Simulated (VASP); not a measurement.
A convergence study with VASP on WSe$_{2}$ (atoms displaced from the space group 194 structure): a few settings are varied, all else stays as given below, so the limit is that of these other settings. The cell's lengths are 1 % over those of the tabulated start and one atom is moved, so it is off equilibrium.

```xyz
6
Lattice="1.6564 -2.8690 0.0000 1.6564 2.8690 0.0000 0.0000 0.0000 13.0896" Properties=species:S:1:pos:R:3 pbc="T T T"
W      1.6564     0.9563     3.2724
W      1.6564    -0.9563     9.8172
Se     1.6564     0.9563    11.5058
Se     1.6564    -0.9563     4.9610
Se     1.6564    -0.9563     1.5838
Se     1.7170     0.9563     8.1286
```

These are PBE GGA, VASP's PBE PAW potentials (set 64) (plane waves; VASP) values and carry that method's errors. The last row used: LREAL = Auto, 600 eV cut-off, 7×7×2 Γ-centred mesh, Gaussian smearing of 0.050 eV, potentials W_sv Se.

```
setting                                        E (eV/atom)  pressure (GPa)  largest force (eV/Å)  plane waves
---------------------------------------------  -----------  --------------  --------------------  -----------
ENCUT = 300, LREAL = .FALSE., PREC = Normal        -7.1921            0.54                 0.532         1489
ENCUT = 400, LREAL = .FALSE., PREC = Normal        -7.1928            0.75                 0.533         2310
ENCUT = 500, LREAL = .FALSE., PREC = Normal        -7.1929            0.78                 0.533         3198
ENCUT = 600, LREAL = .FALSE., PREC = Normal        -7.1930            0.79                 0.534         4205
ENCUT = 300, LREAL = .FALSE., PREC = Accurate      -7.1922            0.54                 0.532         1489
ENCUT = 400, LREAL = .FALSE., PREC = Accurate      -7.1928            0.75                 0.533         2310
ENCUT = 500, LREAL = .FALSE., PREC = Accurate      -7.1929            0.78                 0.533         3198
ENCUT = 600, LREAL = .FALSE., PREC = Accurate      -7.1930            0.79                 0.534         4205
ENCUT = 300, LREAL = Auto, PREC = Normal           -7.1920            0.53                 0.534         1489
ENCUT = 400, LREAL = Auto, PREC = Normal           -7.1932            0.74                 0.537         2310
ENCUT = 500, LREAL = Auto, PREC = Normal           -7.1936            0.98                 0.555         3198
ENCUT = 600, LREAL = Auto, PREC = Normal           -7.1934            0.90                 0.529         4205
ENCUT = 300, LREAL = Auto, PREC = Accurate         -7.1923            0.54                 0.532         1489
ENCUT = 400, LREAL = Auto, PREC = Accurate         -7.1934            0.74                 0.535         2310
ENCUT = 500, LREAL = Auto, PREC = Accurate         -7.1932            0.79                 0.535         3198
ENCUT = 600, LREAL = Auto, PREC = Accurate         -7.1935            0.80                 0.533         4205
```

Left out are rungs that failed or repeat a setting and relaxations that didn't move; long series are thinned to 24 rows.

The compound is WSe2 in the 2H layered structure. The cell was not relaxed at this level, it is distorted from the ideal structure.
